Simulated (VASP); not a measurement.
Level of theory: PBE GGA, VASP's PBE PAW potentials (set 64) (plane waves; VASP 6.6.1).

A VASP calculation is set up with these files.

### KPOINTS
```
Automatic mesh
0
Gamma
6 6 1
0 0 0
```

File POSCAR:
```
C, (111) planes slid
1
    2.5222500000     0.0000000000     0.0000000000
   -1.2611250000     2.1843320000     0.0000000000
    0.0000000000     0.0000000000    12.3564500000
C
12
Direct
  0.0000000000   0.0000000000   0.0001000000
  0.0000000000   0.0000000000   0.1251000000
  0.6666670000   0.3333330000   0.1667670000
  0.6666670000   0.3333330000   0.2917670000
  0.3333330000   0.6666670000   0.3334330000
  0.3333330000   0.6666670000   0.4584330000
  1.0000000000   1.0000000000   0.5001000000
  0.0000000000   0.0000000000   0.6251000000
  0.6666670000   0.3333330000   0.6667670000
  0.6666670000   0.3333330000   0.7917670000
  0.3333330000   0.6666670000   0.8334330000
  0.3333330000   0.6666670000   0.9584330000
```

### INCAR
```
SYSTEM  =  C, (111) planes slid
PREC  =  Normal; ENCUT  =  450; LREAL  =  Auto
LASPH  =  .TRUE.; SYMPREC  =  1E-4
EDIFF  =  1E-5; NELM  =  100; NELMIN  =  4
ALGO  =  Normal
ISMEAR  =  0; SIGMA  =  0.05
GGA  =  PE
IBRION  =  2; NSW  =  40; ISIF  =  2
EDIFFG  =  -0.03
LWAVE  =  .TRUE.; LCHARG  =  .FALSE.
```

POTCAR, in this order: C (PBE.64 set). Program: vasp_std.

Output of the run:

### OSZICAR
```
       N       E                     dE             d eps       ncg     rms          rms(c)
DAV:   1     0.132544612963E+03    0.13254E+03   -0.24062E+04   434   0.136E+03
DAV:   2    -0.104577894896E+03   -0.23712E+03   -0.22516E+03   586   0.261E+02
DAV:   3    -0.112800019249E+03   -0.82221E+01   -0.81738E+01   532   0.497E+01
DAV:   4    -0.112930311513E+03   -0.13029E+00   -0.12988E+00   548   0.646E+00
DAV:   5    -0.112933858569E+03   -0.35471E-02   -0.35453E-02   525   0.997E-01    0.137E+01
DAV:   6    -0.110063809158E+03    0.28700E+01   -0.20028E+00   511   0.747E+00    0.821E+00
DAV:   7    -0.109103473950E+03    0.96034E+00   -0.25501E+00   497   0.860E+00    0.171E+00
DAV:   8    -0.109105802571E+03   -0.23286E-02   -0.62845E-02   525   0.135E+00    0.879E-02
DAV:   9    -0.109106075175E+03   -0.27260E-03   -0.91689E-04   553   0.182E-01    0.370E-02
DAV:  10    -0.109106173799E+03   -0.98624E-04   -0.75180E-05   518   0.621E-02    0.143E-02
DAV:  11    -0.109106174896E+03   -0.10965E-05   -0.46067E-06   350   0.150E-02
   1 F= -.10910617E+03 E0= -.10910617E+03  d E =-.109106E+03
```

File OUTCAR:
```
------------------------ aborting loop because EDIFF is reached ----------------------------------------
  FORCE on cell =-STRESS in cart. coord.  units (eV):
  Direction    XX          YY          ZZ          XY          YZ          ZX
  --------------------------------------------------------------------------------------
  Total        0.8383506      0.8383502      0.5162793      0.0000000      0.0000000     -0.0000000
  in kB       19.7303952     19.7303848     12.1505187      0.0000000      0.0000000     -0.0000000
  external PRESSURE =      17.2037663 kB  Pullay stress =       0.0000000 kB
  volume of cell :       68.08
      direct lattice vectors                 reciprocal lattice vectors
     2.522250000  0.000000000  0.000000000     0.396471404  0.228902932  0.000000000
    -1.261125000  2.184332000  0.000000000     0.000000000  0.457805865  0.000000000
     0.000000000  0.000000000 12.356450000     0.000000000  0.000000000  0.080929393
 POSITION                                       TOTAL-FORCE (eV/Angst)
 -----------------------------------------------------------------------------------
      0.00000      0.00000      0.00124         0.000000      0.000000      0.006891
      0.00000      0.00000      1.54579        -0.000000      0.000000     -0.006891
      1.26113      0.72811      2.06065        -0.000000     -0.000000      0.006891
      1.26113      0.72811      3.60520         0.000000      0.000000     -0.006891
     -0.00000      1.45622      4.12005         0.000000     -0.000000      0.006891
     -0.00000      1.45622      5.66460        -0.000000      0.000000     -0.006891
      0.00000      0.00000      6.17946         0.000000     -0.000000      0.006891
      0.00000      0.00000      7.72402        -0.000000      0.000000     -0.006891
      1.26113      0.72811      8.23887        -0.000000      0.000000      0.006891
      1.26113      0.72811      9.78343         0.000000      0.000000     -0.006891
     -0.00000      1.45622     10.29827        -0.000000      0.000000      0.006891
     -0.00000      1.45622     11.84283        -0.000000      0.000000     -0.006891
 -----------------------------------------------------------------------------------
    total drift:                                0.000000      0.000000     -0.006634
  FREE ENERGIE OF THE ION-ELECTRON SYSTEM (eV)
  ---------------------------------------------------
  free  energy   TOTEN  =      -109.1061748957 eV

  energy  without entropy=     -109.1061748957  energy(sigma->0) =     -109.10617490

 reached required accuracy - stopping structural energy minimisation
```
(Selected blocks of OUTCAR.)

At this cut-off the stress carries a Pulay error, which pulls relaxed volumes low.

The cell is a hexagonal supercell of perfect C (diamond): despite the title, the slip is zero here, the starting point of a series of slid cells. Cubic symmetry would make the stress isotropic, so the difference between XX and ZZ is numerical (6×6×1 k-mesh, finite cut-off).
